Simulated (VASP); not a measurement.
# K: convergence with the k-mesh and plane-wave cutoff, part 2 of 3

Aim: find how far the k-mesh and plane-wave cutoff must be pushed for K, and what that costs. The series runs use r2SCAN. The start is a cell from a database of measured crystal structures.

VASP 6.6.1; r2SCAN; plane waves and PAW (K_sv).

Still holding for the runs below: This run has no spin polarisation. Its electron count is odd, so without a moment it is a metal by construction.

So far. Step 8 (K-mesh: 11 11 11): Against the run before the energy moves by +1.87 meV an atom while the pressure stays within 0.01 GPa, after 11 cycles in 29 s.

The database entry behind the starting cell lists a temperature near 5 K, so it need not match the best structure at ambient conditions.

**9. The k-mesh series as a table**

This step: convergence of r2SCAN results with the mesh; plane waves and PAW (VASP 6.6.1).

No new run; the numbers come from the runs before.

Differences are taken from the run with 11 11 11. Results of the series, by row:

| setting | status | energy less the reference (meV/atom) | pressure (GPa) | SCF cycles | wall time (s) |
| --- | --- | --- | --- | --- | --- |
| 2 2 2 | converged | 701.7 | 0.4264 | 14 | 6 |
| 3 3 3 | converged | -96.68 | 0.1525 | 11 | 6.2 |
| 4 4 4 | converged | 73.3 | 0.3594 | 11 | 8 |
| 5 5 5 | converged | 2.678 | 0.2612 | 11 | 8.8 |
| 7 7 7 | converged | 0.1187 | 0.2592 | 11 | 13.2 |
| 9 9 9 | converged | -1.87 | 0.2592 | 11 | 19.8 |
| 11 11 11 | converged | 0 | 0.2622 | 11 | 29 |

**10. Plane-wave cutoff: ENCUT = 160**

This step: r2SCAN; plane waves and PAW (K_sv) (VASP 6.6.1).

The basis grows with ENCUT, and energy and stress both move with it.

INCAR

```
SYSTEM = K
PREC = Accurate
ENCUT = 160
EDIFF = 1E-06
NELM = 100
ISMEAR = -1
SIGMA = 0.05
LREAL = .FALSE.
ALGO = Normal
METAGGA = R2SCAN
LASPH = .TRUE.
NBANDS = 10
LORBIT = 11
LWAVE = .FALSE.
LCHARG = .FALSE.
KPAR = 2
ISIF = 2
```

POSCAR

```
K
1.0
   -2.6125000000      2.6125000000      2.6125000000
    2.6125000000     -2.6125000000      2.6125000000
    2.6125000000      2.6125000000     -2.6125000000
K
1
Direct
    0.0000000000      0.0000000000      0.0000000000
```

KPOINTS

```
Automatic mesh
0
Gamma
6 6 6
0 0 0
```

PAW data sets: K_sv (PBE family, release 64).

Command:

```
$ mpirun -np 2 vasp_std
```

Log:

```text
[... set-up lines as in an earlier step ...]
 entering main loop
       N       E                     dE             d eps       ncg     rms          rms(c)
DAV:   1     0.153867869203E+00    0.15387E+00   -0.23783E+03   432   0.293E+02
DAV:   2    -0.818877533739E+01   -0.83426E+01   -0.82848E+01   350   0.717E+01
DAV:   3    -0.835106328876E+01   -0.16229E+00   -0.16222E+00   486   0.701E+00
DAV:   4    -0.835354222679E+01   -0.24789E-02   -0.24786E-02   392   0.789E-01
DAV:   5    -0.835363661746E+01   -0.94391E-04   -0.94390E-04   466   0.860E-02    0.555E+00
DAV:   6    -0.595814138205E+01    0.23955E+01   -0.12066E+00   336   0.713E+00    0.140E+00
DAV:   7    -0.597236965162E+01   -0.14228E-01   -0.86879E-03   442   0.541E-01    0.723E-01
DAV:   8    -0.599063072313E+01   -0.18261E-01   -0.12935E-02   324   0.667E-01    0.994E-02
DAV:   9    -0.599093070781E+01   -0.29998E-03   -0.53086E-04   386   0.172E-01    0.414E-02
DAV:  10    -0.599098108786E+01   -0.50380E-04   -0.14606E-05   392   0.278E-02    0.226E-02
DAV:  11    -0.599098128348E+01   -0.19562E-06   -0.28928E-06   444   0.153E-02
   1 F= -.59909813E+01 E0= -.59832787E+01  d E =-.154053E-01
```

Elapsed: 5.2 s, on 2 MPI ranks of Intel Xeon Platinum 8488C (Sapphire Rapids), shared host; peak memory 0.21 GiB; 9.4 s of CPU time.

Parts of OUTCAR (step 10):

```text
   k-points           NKPTS =     16   k-points in BZ     NKDIM =     16   number of bands    NBANDS=     10

   ENCUT  =  160.0 eV  11.76 Ry    3.43 a.u.   4.67  4.67  4.67*2*pi/ulx,y,z

   NELECT =       9.0000    total number of electrons

 E-fermi :   0.1232

 k-point     1 :       0.0000    0.0000    0.0000
  band No.  band energies     occupation
      1     -33.8405      2.00000
      2     -16.4157      2.00000
      3     -16.4157      2.00000
      4     -16.4157      2.00000
      5      -2.1820      2.00000
      6       4.9121      0.00000
      7       4.9121      0.00000
      8       4.9122      0.00000
      9       5.9401      0.00000
     10       5.9401      0.00000

  Total       -3.3822573     -3.3822573     -3.3822573      0.0000000     -0.0000000      0.0000000
  in kB      -75.9780833    -75.9780833    -75.9780833      0.0000000     -0.0000000      0.0000000
  external PRESSURE =     -75.9780833 kB  Pullay stress =       0.0000000 kB

 POSITION                                       TOTAL-FORCE (eV/Angst)
 -----------------------------------------------------------------------------------
      0.00000      0.00000      0.00000         0.000000      0.000000      0.000000
 -----------------------------------------------------------------------------------
    total drift:                                0.000000     -0.000000      0.000000

  FREE ENERGIE OF THE ION-ELECTRON SYSTEM (eV)
  ---------------------------------------------------
  free  energy   TOTEN  =        -5.9909812835 eV

  energy  without entropy=       -5.9755760169  energy(sigma->0) =       -5.98327865

[... 3 parts as in an earlier step ...]

[... 12 further parts left out ...]
```

The k-mesh is coarse for a metal.

Numbers from this step:

```
irreducible k-points    : 16
free energy (TOTEN)     : -5.991 eV
energy at zero smearing : -5.983 eV
Fermi energy            : 0.1232 eV
pressure                : -7.598 GPa
```

The series starts at -5.9833 eV an atom and -7.60 GPa, after 11 cycles in 5.2 s.

**11. Plane-wave cutoff: ENCUT = 190**

Changes to INCAR since step 10:

```diff
@@ -2,3 +2,3 @@
 PREC = Accurate
-ENCUT = 160
+ENCUT = 190
 EDIFF = 1E-06
```

POSCAR is that of step 10.

KPOINTS is that of step 10.

Command:

```
$ mpirun -np 2 vasp_std
```

Log:

```text
[... set-up lines as in an earlier step ...]
 entering main loop
       N       E                     dE             d eps       ncg     rms          rms(c)
DAV:   1     0.715777857943E+01    0.71578E+01   -0.24819E+03   400   0.334E+02
DAV:   2    -0.791973856912E+01   -0.15078E+02   -0.14943E+02   366   0.101E+02
DAV:   3    -0.834291870063E+01   -0.42318E+00   -0.42248E+00   480   0.107E+01
DAV:   4    -0.835196651394E+01   -0.90478E-02   -0.90465E-02   426   0.164E+00
[...]
DAV:  11    -0.601220263747E+01   -0.32592E-05   -0.70689E-07   456   0.557E-03    0.157E-03
DAV:  12    -0.601220369392E+01   -0.10564E-05   -0.19687E-07   234   0.301E-03    0.424E-04
DAV:  13    -0.601220369619E+01   -0.22751E-08   -0.13962E-08   184   0.728E-04
   1 F= -.60122037E+01 E0= -.60045079E+01  d E =-.153916E-01
```

The job ended after 6 s (2 MPI ranks; peak memory 0.22 GiB).

From OUTCAR (step 11):

```text
  Total       -0.4169602     -0.4169602     -0.4169602      0.0000000     -0.0000000      0.0000000
  in kB       -9.3664785     -9.3664785     -9.3664785      0.0000000     -0.0000000      0.0000000
  external PRESSURE =      -9.3664785 kB  Pullay stress =       0.0000000 kB

 POSITION                                       TOTAL-FORCE (eV/Angst)
 -----------------------------------------------------------------------------------
      0.00000      0.00000      0.00000        -0.000000      0.000000     -0.000000
 -----------------------------------------------------------------------------------
    total drift:                                0.000000     -0.000000      0.000000

  FREE ENERGIE OF THE ION-ELECTRON SYSTEM (eV)
  ---------------------------------------------------
  free  energy   TOTEN  =        -6.0122036962 eV

  energy  without entropy=       -5.9968120773  energy(sigma->0) =       -6.00450789

[... 1 part as in an earlier step ...]

[... 2 further parts left out ...]
[key lines of the parts left out:]
E-fermi :   0.0594
```

Against the run before the energy moves by -21.23 meV an atom and the pressure by +6.66 GPa, after 13 cycles in 6 s.

**12. Plane-wave cutoff: ENCUT = 230**

Changes to INCAR since step 11:

```diff
@@ -2,3 +2,3 @@
 PREC = Accurate
-ENCUT = 190
+ENCUT = 230
 EDIFF = 1E-06
```

POSCAR is that of step 11.

KPOINTS is that of step 11.

Command:

```
$ mpirun -np 2 vasp_std
```

Log:

```text
[... set-up lines as in an earlier step ...]
 entering main loop
       N       E                     dE             d eps       ncg     rms          rms(c)
DAV:   1     0.873239142098E+01    0.87324E+01   -0.25895E+03   376   0.377E+02
DAV:   2    -0.794794591121E+01   -0.16680E+02   -0.16572E+02   356   0.116E+02
DAV:   3    -0.833551603720E+01   -0.38757E+00   -0.38514E+00   502   0.116E+01
DAV:   4    -0.834238440894E+01   -0.68684E-02   -0.68667E-02   422   0.120E+00
[...]
DAV:   9    -0.597998395160E+01    0.11477E-04   -0.12647E-04   452   0.888E-02    0.515E-02
DAV:  10    -0.598017412946E+01   -0.19018E-03   -0.23923E-04   338   0.122E-01    0.987E-03
DAV:  11    -0.598017330810E+01    0.82136E-06   -0.40622E-06   458   0.139E-02
   1 F= -.59801733E+01 E0= -.59724834E+01  d E =-.153799E-01
```

It took 5.6 s on 2 MPI ranks; peak memory 0.24 GiB.

Parts of OUTCAR (step 12):

```text
  Total        0.0922443      0.0922443      0.0922443     -0.0000000      0.0000000     -0.0000000
  in kB        2.0721506      2.0721506      2.0721506     -0.0000000      0.0000000     -0.0000000
  external PRESSURE =       2.0721506 kB  Pullay stress =       0.0000000 kB

 POSITION                                       TOTAL-FORCE (eV/Angst)
 -----------------------------------------------------------------------------------
      0.00000      0.00000      0.00000        -0.000000     -0.000000     -0.000000
 -----------------------------------------------------------------------------------
    total drift:                                0.000000      0.000000      0.000000

  FREE ENERGIE OF THE ION-ELECTRON SYSTEM (eV)
  ---------------------------------------------------
  free  energy   TOTEN  =        -5.9801733081 eV

  energy  without entropy=       -5.9647934395  energy(sigma->0) =       -5.97248337

[... 1 part as in an earlier step ...]

[... 2 further parts left out ...]
[key lines of the parts left out:]
E-fermi :   0.0338
```

Against the run before the energy moves by +32.02 meV an atom and the pressure by +1.14 GPa, after 11 cycles in 5.6 s.

**13. Plane-wave cutoff: ENCUT = 260**

Changes to INCAR since step 12:

```diff
@@ -2,3 +2,3 @@
 PREC = Accurate
-ENCUT = 230
+ENCUT = 260
 EDIFF = 1E-06
```

POSCAR is that of step 12.

KPOINTS is that of step 12.

Command:

```
$ mpirun -np 2 vasp_std
```

Log:

```text
[... set-up lines as in an earlier step ...]
 entering main loop
       N       E                     dE             d eps       ncg     rms          rms(c)
DAV:   1     0.189138230948E+02    0.18914E+02   -0.27736E+03   336   0.430E+02
DAV:   2    -0.754334176932E+01   -0.26457E+02   -0.26177E+02   350   0.146E+02
DAV:   3    -0.833893743238E+01   -0.79560E+00   -0.79253E+00   510   0.185E+01
DAV:   4    -0.835057299233E+01   -0.11636E-01   -0.11630E-01   436   0.193E+00
[...]
DAV:  10    -0.598352398141E+01   -0.16411E-03   -0.20068E-04   342   0.126E-01    0.118E-02
DAV:  11    -0.598352188765E+01    0.20938E-05   -0.44960E-06   430   0.146E-02    0.565E-03
DAV:  12    -0.598352238617E+01   -0.49853E-06   -0.31986E-07   336   0.648E-03
   1 F= -.59835224E+01 E0= -.59758334E+01  d E =-.153779E-01
```

Wall time 6.2 s (2 MPI ranks); peak memory 0.24 GiB.

OUTCAR, selected parts (step 13):

```text
  Total        0.0512943      0.0512943      0.0512943      0.0000000     -0.0000000      0.0000000
  in kB        1.1522609      1.1522609      1.1522609      0.0000000     -0.0000000      0.0000000
  external PRESSURE =       1.1522609 kB  Pullay stress =       0.0000000 kB

 POSITION                                       TOTAL-FORCE (eV/Angst)
 -----------------------------------------------------------------------------------
      0.00000      0.00000      0.00000        -0.000000      0.000000     -0.000000
 -----------------------------------------------------------------------------------
    total drift:                                0.000000      0.000000     -0.000000

  FREE ENERGIE OF THE ION-ELECTRON SYSTEM (eV)
  ---------------------------------------------------
  free  energy   TOTEN  =        -5.9835223862 eV

  energy  without entropy=       -5.9681444919  energy(sigma->0) =       -5.97583344

[... 1 part as in an earlier step ...]

[... 2 further parts left out ...]
[key lines of the parts left out:]
E-fermi :   0.0276
```

Against the run before the energy moves by -3.35 meV an atom and the pressure by -0.09 GPa, after 12 cycles in 6.2 s.

**14. Plane-wave cutoff: ENCUT = 300**

Changes to INCAR since step 13:

```diff
@@ -2,3 +2,3 @@
 PREC = Accurate
-ENCUT = 260
+ENCUT = 300
 EDIFF = 1E-06
```

POSCAR is that of step 13.

KPOINTS is that of step 13.

Command:

```
$ mpirun -np 2 vasp_std
```

Log:

```text
[... set-up lines as in an earlier step ...]
 entering main loop
       N       E                     dE             d eps       ncg     rms          rms(c)
DAV:   1     0.279479465629E+02    0.27948E+02   -0.27125E+03   328   0.458E+02
DAV:   2    -0.720518442680E+01   -0.35153E+02   -0.34771E+02   352   0.159E+02
DAV:   3    -0.832681614691E+01   -0.11216E+01   -0.11186E+01   494   0.232E+01
DAV:   4    -0.835938212295E+01   -0.32566E-01   -0.32558E-01   442   0.361E+00
[...]
DAV:   9    -0.599056382167E+01   -0.59349E-04   -0.10632E-04   474   0.800E-02    0.397E-02
DAV:  10    -0.599067157878E+01   -0.10776E-03   -0.15174E-04   336   0.986E-02    0.576E-03
DAV:  11    -0.599067156619E+01    0.12597E-07   -0.10612E-06   478   0.765E-03
   1 F= -.59906716E+01 E0= -.59829835E+01  d E =-.153761E-01
```

Elapsed: 9.2 s, on 2 MPI ranks; peak memory 0.28 GiB; 18 s of CPU time.

From OUTCAR (step 14):

```text
  Total        0.0487828      0.0487828      0.0487828     -0.0000000     -0.0000000     -0.0000000
  in kB        1.0958434      1.0958434      1.0958434     -0.0000000     -0.0000000     -0.0000000
  external PRESSURE =       1.0958434 kB  Pullay stress =       0.0000000 kB

 POSITION                                       TOTAL-FORCE (eV/Angst)
 -----------------------------------------------------------------------------------
      0.00000      0.00000      0.00000        -0.000000     -0.000000      0.000000
 -----------------------------------------------------------------------------------
    total drift:                                0.000000     -0.000000     -0.000000

  FREE ENERGIE OF THE ION-ELECTRON SYSTEM (eV)
  ---------------------------------------------------
  free  energy   TOTEN  =        -5.9906715662 eV

  energy  without entropy=       -5.9752954781  energy(sigma->0) =       -5.98298352

[... 1 part as in an earlier step ...]

[... 2 further parts left out ...]
[key lines of the parts left out:]
E-fermi :   0.0205
```

Against the run before the energy moves by -7.15 meV an atom and the pressure by -0.01 GPa, after 11 cycles in 9.2 s.

**15. Plane-wave cutoff: ENCUT = 340**

Changes to INCAR since step 14:

```diff
@@ -2,3 +2,3 @@
 PREC = Accurate
-ENCUT = 300
+ENCUT = 340
 EDIFF = 1E-06
```

POSCAR is that of step 14.

KPOINTS is that of step 14.

Command:

```
$ mpirun -np 2 vasp_std
```

Log:

```text
[... set-up lines as in an earlier step ...]
 entering main loop
       N       E                     dE             d eps       ncg     rms          rms(c)
DAV:   1     0.272123678414E+02    0.27212E+02   -0.30758E+03   320   0.518E+02
DAV:   2    -0.712601576765E+01   -0.34338E+02   -0.33876E+02   348   0.168E+02
DAV:   3    -0.835157507981E+01   -0.12256E+01   -0.12236E+01   554   0.238E+01
DAV:   4    -0.836235646131E+01   -0.10781E-01   -0.10779E-01   436   0.221E+00
[...]
DAV:   9    -0.599284776025E+01   -0.77152E-04   -0.13576E-04   538   0.924E-02    0.385E-02
DAV:  10    -0.599294816788E+01   -0.10041E-03   -0.14595E-04   340   0.100E-01    0.654E-03
DAV:  11    -0.599294833377E+01   -0.16590E-06   -0.87749E-07   440   0.782E-03
   1 F= -.59929483E+01 E0= -.59852601E+01  d E =-.153765E-01
```

The job ended after 9.2 s (2 MPI ranks; peak memory 0.28 GiB).

From OUTCAR (step 15):

```text
  Total        0.0924603      0.0924603      0.0924603      0.0000000      0.0000000     -0.0000000
  in kB        2.0770013      2.0770013      2.0770013      0.0000000      0.0000000     -0.0000000
  external PRESSURE =       2.0770013 kB  Pullay stress =       0.0000000 kB

 POSITION                                       TOTAL-FORCE (eV/Angst)
 -----------------------------------------------------------------------------------
      0.00000      0.00000      0.00000        -0.000000     -0.000000      0.000000
 -----------------------------------------------------------------------------------
    total drift:                               -0.000000     -0.000000     -0.000000

  FREE ENERGIE OF THE ION-ELECTRON SYSTEM (eV)
  ---------------------------------------------------
  free  energy   TOTEN  =        -5.9929483338 eV

  energy  without entropy=       -5.9775718115  energy(sigma->0) =       -5.98526007

[... 1 part as in an earlier step ...]

[... 2 further parts left out ...]
[key lines of the parts left out:]
E-fermi :   0.0193
```

Against the run before the energy moves by -2.28 meV an atom and the pressure by +0.10 GPa, after 11 cycles in 9.2 s.

(Continued in part 3 of 3.)

[Lines on the potential files, build, host, timing and source positions are cut from VASP's logs without a mark.]

[Logs are printed without paths, hosts, clocks, repeated set-up lines and the standing remarks that a program may print on its own settings, such as how far it seeks lower states.]

[Hosts, paths, dates, database ids (printed as entryN), source tags and the programs' standing remarks are cut or masked in the printed files.]

[A measured line is paired with the nearest computed mode of its activity, which favours agreement.]

[In band tables of VASP the shares of atoms and orbitals are scaled to a sum of 1 inside the atoms' spheres.]
